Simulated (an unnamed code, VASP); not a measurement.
# Cross-check of GeS2 (1T-GeS2, 1 layer) between VASP and the unnamed code, part 2 of 2

One calculation is typed for both programs; each brings its own data sets. How far apart do they land? Of the first pair: The structure shown is the start of the unnamed-code relaxation below; VASP solves that cell, so the two are compared at the walk's first step.

VASP 6.6.1 and the unnamed code.

So far: The starting structure; the unnamed code: relaxation, PBE; VASP: single point, PBE, start cell, pair 1.

## (3) VASP: single point, PBE, start cell, pair 1 (continued)

Level of this step: PBE; plane waves and PAW (S, Ge_d) (VASP).

Numbers of over 12 decimals in the logs are rounded to 6 here.

From OUTCAR (step 3):

```text
ion  position               nearest neighbor table
   1  0.667  0.333  0.462-   3 2.18   3 2.18   3 2.18   2 2.68   2 2.68   2 2.68
   2  0.333  0.667  0.538-   3 2.18   3 2.18   3 2.18   1 2.68   1 2.68   1 2.68
   3  0.000  0.000  0.500-   1 2.18   2 2.18   1 2.18   2 2.18   1 2.18   2 2.18

  LATTYP: Found a hexagonal cell.
 ALAT       =     3.4500000000
 C/A-ratio  =     6.8953200000

 Subroutine GETGRP returns: Found 12 space group operations
 (whereof 12 operations were pure point group operations)

The static configuration has the point symmetry D_3d.

 Found     19 irreducible k-points:

   k-points           NKPTS =     19   k-points in BZ     NKDIM =     19   number of bands    NBANDS=     19

   dimension x,y,z NGX =    24 NGY =   24 NGZ =  160
   dimension x,y,z NGXF=    48 NGYF=   48 NGZF=  320

   ENCUT  =  410.0 eV  30.13 Ry    5.49 a.u.   5.70  5.70 39.28*2*pi/ulx,y,z

   NELECT =      26.0000    total number of electrons

 k-points in reciprocal lattice and weights: Automatic mesh
   0.00000000  0.00000000  0.00000000       0.007
   0.08333333 -0.00000000  0.00000000       0.042
   0.16666667  0.00000000  0.00000000       0.042
   0.25000000  0.00000000  0.00000000       0.042
   0.33333333 -0.00000000  0.00000000       0.042
   0.41666667 -0.00000000  0.00000000       0.042
   0.50000000  0.00000000  0.00000000       0.021
   0.08333333  0.08333333  0.00000000       0.042
   0.16666667  0.08333333  0.00000000       0.083
[...]
0.33333333  0.25000000  0.00000000       0.083
   0.33333333  0.33333333  0.00000000       0.014

 dipolmoment           0.000000      0.000000     -0.000000 electrons x Angstroem

 average (electrostatic) potential at core
       1 -94.6322       2 -94.6322       3 -82.8632

 E-fermi :  -2.5683

 k-point     1 :       0.0000    0.0000    0.0000
  band No.  band energies     occupation
    ...
      9      -6.3542      2.00000
     10      -6.3542      2.00000
     11      -6.1006      2.00000
     12      -6.1006      2.00000
     13      -4.1180      2.00000
     14      -1.9981      0.00002
     15      -0.3868      0.00000
     16       1.1638      0.00000
     17       1.1638      0.00000
     18       2.0361      0.00000
    ...

 k-point     2 :       0.0833   -0.0000    0.0000
  band No.  band energies     occupation
    ...
      9      -7.3376      2.00000
     10      -7.1501      2.00000
     11      -5.9595      2.00000
     12      -5.3294      2.00000
     13      -3.6733      2.00000
     14      -1.4057      0.00000
     15      -0.1861      0.00000
     16       0.9430      0.00000
     17       1.2464      0.00000
     18       2.1882      0.00000
    ...

 k-point     3 :       0.1667    0.0000    0.0000
  band No.  band energies     occupation
    ...
      9      -7.9794      2.00000
     10      -7.6643      2.00000
     11      -6.2387      2.00000
     12      -4.6191      2.00000
     13      -3.3177      2.00000
     14      -0.8418      0.00000
     15       0.2578      0.00000
     16       1.5702      0.00000
     17       1.6127      0.00000
     18       2.2424      0.00000
    ...

  Total       15.6609851     15.6609889     11.1987569     -0.0000000      0.0000000      0.0000000
  in kB      102.3262985    102.3263230     73.1708341     -0.0000000      0.0000000      0.0000000
  external PRESSURE =      92.6078185 kB  Pullay stress =       0.0000000 kB

  energy-cutoff  :      410.00
  volume of cell :      245.21
      direct lattice vectors                 reciprocal lattice vectors
     3.450000000  0.000000000  0.000000000     0.289855072  0.167347884  0.000000000
    -1.725000000  2.987788000  0.000000000     0.000000000  0.334695768  0.000000000
     0.000000000  0.000000000 23.788854000     0.000000000  0.000000000  0.042036493

 POSITION                                       TOTAL-FORCE (eV/Angst)
 -----------------------------------------------------------------------------------
      1.72500      0.99593     11.00000         0.000000      0.000000     -6.298751
     -0.00000      1.99186     12.78885        -0.000000     -0.000000      6.298751
      0.00000      0.00000     11.89443         0.000000      0.000000      0.000000
 -----------------------------------------------------------------------------------
    total drift:                               -0.000000     -0.000000     -0.000000

  FREE ENERGIE OF THE ION-ELECTRON SYSTEM (eV)
  ---------------------------------------------------
  free  energy   TOTEN  =       -10.0564398198 eV

  energy  without entropy=      -10.0564395993  energy(sigma->0) =      -10.05643971

 vacuum level on the upper side and lower side of the slab         2.533         2.533

 total charge
# of ion       s       p       d       tot
------------------------------------------
    1        1.364   2.506   0.000   3.870
    2        1.364   2.506   0.000   3.870
    3        1.036   1.392  10.401  12.828
--------------------------------------------------
tot          3.764   6.404  10.401  20.568

[... 3 further parts left out ...]
```

## (4) Side by side

Known differences besides the potentials themselves: the cutoff is 420 eV in the unnamed code and 410 eV in VASP. Total energies have different zeros and are not compared.

Forces (eV/Å; atoms numbered as in POSCAR):

```csv
atom,"unnamed code x, y, z","VASP x, y, z"
S1,"0.000, 0.000, -6.326","0.000, 0.000, -6.299"
S2,"0.000, 0.000, 6.326","0.000, 0.000, 6.299"
Ge3,"0.000, 0.000, 0.000","0.000, 0.000, 0.000"
```

The forces differ by 13 meV/Å r.m.s., which is 0.4 % of the r.m.s. force of 2.969 eV/Å (both taken over all components). Where the cell holds vacuum, a pressure given here is an average over it and none of the material.

## (5) the unnamed code: relaxation, PBE

This run makes the geometry at which the two programs are then compared.

The structure compared here is the end of the unnamed-code relaxation.

This is the run of step 2 again, met here at its other cell.

## (6) VASP: single point, PBE, cell relaxed in part, pair 2

The same cell, functional, mesh and smearing now go to VASP, with its own data sets.

File INCAR:

```
SYSTEM = GeS2
PREC = Accurate
ENCUT = 500
EDIFF = 1E-06
NELM = 120
ISMEAR = -1
SIGMA = 0.05
LREAL = .FALSE.
ALGO = Normal
GGA = PE
NBANDS = 19
LORBIT = 11
LWAVE = .FALSE.
LCHARG = .FALSE.
ISIF = 2
LDIPOL = .TRUE.
IDIPOL = 3
DIPOL = 0.5 0.5 0.5
LVHAR = .TRUE.
LASPH = .TRUE.
GGA_COMPAT = .FALSE.
EFERMI = MIDGAP
NELMDL = -8
```

File POSCAR:

```
GeS2
1.0
    3.4453299590      0.0000000000      0.0000000000
   -1.7226649795      2.9837432690      0.0000000000
    0.0000000000      0.0000000000     23.7888543820
S Ge
2 1
Direct
    0.6666666667      0.3333333333      0.4412982764
    0.3333333333      0.6666666667      0.5587017236
    0.0000000000      0.0000000000      0.5000000000
```

File KPOINTS:

```
Automatic mesh
0
Gamma
12 12 1
0 0 0
```

The projector-augmented-wave data sets are S and Ge_d (PBE family, release 64).

Command:

```console
$ mpirun -np 1 vasp_std
```

The program printed:

```text
[... set-up lines as in an earlier step ...]
 entering main loop
       N       E                     dE             d eps       ncg     rms          rms(c)
DAV:   1     0.196896583808E+03    0.19690E+03   -0.11330E+04   776   0.131E+03
DAV:   2     0.142102185123E+02   -0.18269E+03   -0.17627E+03   937   0.268E+02
DAV:   3    -0.128564218680E+02   -0.27067E+02   -0.26998E+02  1020   0.118E+02
DAV:   4    -0.136510519673E+02   -0.79463E+00   -0.79349E+00  1005   0.254E+01
[...]
DAV:  21    -0.133458323333E+02   -0.33576E-05   -0.48920E-08   825   0.198E-03    0.191E-03
DAV:  22    -0.133458356684E+02   -0.33350E-05   -0.48297E-08   757   0.141E-03    0.626E-04
DAV:  23    -0.133458364921E+02   -0.82379E-06   -0.16075E-08   773   0.800E-04
   1 F= -.13345836E+02 E0= -.13345816E+02  d E =-.406087E-04
```

From OUTCAR (step 6):

```text
  Total       -0.0698856     -0.0698856     -0.0608299      0.0000000      0.0000000      0.0000000
  in kB       -0.4578596     -0.4578596     -0.3985311      0.0000000      0.0000000      0.0000000
  external PRESSURE =      -0.4380834 kB  Pullay stress =       0.0000000 kB

 POSITION                                       TOTAL-FORCE (eV/Angst)
 -----------------------------------------------------------------------------------
      1.72266      0.99458     10.49798         0.000000      0.000000      0.009109
     -0.00000      1.98916     13.29087        -0.000000     -0.000000     -0.009109
      0.00000      0.00000     11.89443        -0.000000      0.000000      0.000000
 -----------------------------------------------------------------------------------
    total drift:                               -0.000000      0.000000      0.000000

  FREE ENERGIE OF THE ION-ELECTRON SYSTEM (eV)
  ---------------------------------------------------
  free  energy   TOTEN  =       -13.3458364921 eV

  energy  without entropy=      -13.3457958835  energy(sigma->0) =      -13.34581619

[... 1 part as in an earlier step ...]

[... 2 further parts left out ...]
[key lines of the parts left out:]
E-fermi :  -3.4592
```

## (7) Comparison

What differs besides the data sets and the points named for the pairs above, as far as they apply: the cutoff is 420 eV in the unnamed code and 500 eV in VASP; the unnamed code's pressure holds a Pulay correction, VASP's none. Total energies have different zeros and are not compared.

Both answers:

| quantity | unnamed code | VASP | difference |
| --- | --- | --- | --- |
| pressure (GPa) | 0.00 | -0.04 | +0.04 |
| gap on the k mesh (eV) | 0.742 | 0.742 | 0.000 |

The largest component of a force difference here is 9 meV/Å. A gap on the mesh is an upper bound, since the band edges may lie between its points. Where the cell holds vacuum, a pressure given here is an average over it and none of the material.

## (8) Outcome

```yaml
r_m_s_force_difference_single_point_pbe_start_cell_pair_1: 0.43 % of the r.m.s. force
difference_in_gap_on_the_k_mesh_single_point_pbe_cell_relaxed_in_part_pair_2: -1.6e-4 eV
```

The r.m.s. force difference is 0.43 % of the r.m.s. force (single point, PBE, start cell, pair 1), within the 3 % picked in this series as the mark of a large difference. Such differences can come from data sets, numerical settings and the points named under the comparisons, not from the functional's error against experiment.

[Lines on the potential files, build, host, timing and source positions are cut from VASP's logs without a mark.]

[Logs are printed without paths, hosts, clocks, repeated set-up lines and the standing remarks that a program may print on its own settings, such as how far it seeks lower states.]

[Hosts, paths, dates, database ids (printed as entryN), source tags and the programs' standing remarks are cut or masked in the printed files.]

[VASP runs that did not converge can be left out without a line of their own.]
